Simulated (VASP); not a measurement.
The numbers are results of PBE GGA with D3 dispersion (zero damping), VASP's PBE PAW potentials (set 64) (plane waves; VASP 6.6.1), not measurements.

VASP ran on this input.

**POSCAR**
```
Y
1.0
  1.8074294073  -3.1305598326   0.0000000000
  1.8074294073   3.1305598326   0.0000000000
  0.0000000000   0.0000000000   5.5553435909
Y
2
Cart
  1.8074294073   1.0435220312   1.3888358977
  1.8074294073  -1.0435220312   4.1665076932
```

**INCAR**
```
SYSTEM = Y
PREC = Accurate
ENCUT = 520
EDIFF = 1E-6
NELM = 100
ALGO = Normal
LREAL = .FALSE.
LASPH = .TRUE.
ISMEAR = 1
SIGMA = 0.1
GGA = PE
IVDW = 11
LMAXMIX = 4
LWAVE = .FALSE.
LCHARG = .FALSE.
IBRION = 2
ISIF = 3
NSW = 60
EDIFFG = -0.01
```

### KPOINTS
```
Automatic mesh
0
Gamma
11 11 6
0 0 0
```

POTCAR, in this order: Y_sv (PBE.64 set). Program: vasp_std.

Q: Predict the energy per atom (σ→0), dispersion energy (per cell of two atoms), volume per atom, band gap (on the k-mesh).

A: 
```json
{
 "energy per atom (σ→0)": "-6.702 eV/atom",
 "dispersion_energy": "-52.7 kJ/mol",
 "band gap (on the k-mesh)": "none (metal, semimetal or under 0.01 eV)",
 "volume_per_atom": "31.39 Å^3/atom"
}
```

File OSZICAR:
```
...
DAV:   6    -0.128566521558E+02    0.76511E-06   -0.21551E-06  1395   0.103E-02
   2 F= -.13402677E+02 E0= -.13404112E+02  d E =-.187709E-04
       N       E                     dE             d eps       ncg     rms          rms(c)
DAV:   1    -0.128569792656E+02   -0.32634E-03   -0.71234E-04  2735   0.192E-01    0.414E-02
DAV:   2    -0.128569521960E+02    0.27070E-04   -0.73213E-05  2399   0.624E-02    0.190E-02
DAV:   3    -0.128569465020E+02    0.56940E-05   -0.63001E-05  3234   0.434E-02    0.120E-02
DAV:   4    -0.128569465720E+02   -0.70026E-07   -0.33510E-06  1592   0.114E-02
   3 F= -.13402679E+02 E0= -.13404113E+02  d E =-.206963E-04
```

The compound is Y in the hcp structure. This run relaxes it. Symmetry was kept, so distortions that lower it aren't found. The start is the result of an earlier pass.
